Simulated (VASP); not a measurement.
Consider the following.

```yaml
crystal:
  lattice:
    - [1.83241, -3.17383, 0.00000]
    - [1.83241, 3.17383, 0.00000]
    - [0.00000, 0.00000, 5.90433]
  atoms:
    - { symbol: Sn, position: [0.00000, 0.00000, 0.00000] }
    - { symbol: S, position: [0.33333, 0.66667, 0.24782] }
    - { symbol: S, position: [0.66667, 0.33333, 0.75218] }
```

The numbers are results of r2SCAN+rVV10, VASP's PBE PAW potentials (set 64) (plane waves; VASP 6.6.1), not measurements. Run with 520 eV cut-off, 8×8×4 Γ-centred mesh, tetrahedra with Blöchl corrections, potentials Sn_d S.

The path is coarsely sampled, so an indirect gap can come out somewhat too large. Unless said otherwise, spin-orbit coupling is left out, though it shifts the bands of the heavy elements here.

Problem. Tabulate the total density of states (states/eV per cell) against energy (eV; zero at the valence-band maximum or, without a gap, the Fermi level).

Solution. 
(E (eV), DOS (states/eV)): (-9.90, 0.00); (-9.54, 0.00); (-9.07, 0.00); (-8.71, 0.00); (-8.36, 0.00); (-8.00, 0.00); (-7.53, 0.00); (-7.17, 0.76); (-6.81, 1.20); (-6.46, 0.82); (-5.98, 0.64); (-5.63, 0.88); (-5.27, 0.53); (-4.92, 0.19); (-4.44, 1.57); (-4.08, 1.66); (-3.73, 1.03); (-3.37, 1.35); (-2.90, 2.22); (-2.54, 2.64); (-2.19, 2.18); (-1.83, 1.41); (-1.36, 1.54); (-1.00, 3.37); (-0.64, 3.47); (-0.29, 3.87); (0.19, 0.00); (0.54, 0.00); (0.90, 0.00); (1.26, 0.00); (1.73, 0.02); (2.09, 0.76); (2.44, 1.53); (2.80, 2.13); (3.27, 0.77); (3.63, 0.00); (3.98, 0.00); (4.34, 0.08); (4.82, 0.25); (5.17, 1.12)
Within 2 eV below the valence-band maximum the largest weight inside VASP's projection spheres is S p.

The compound is SnS2 in the 1T layered structure. It was relaxed first.
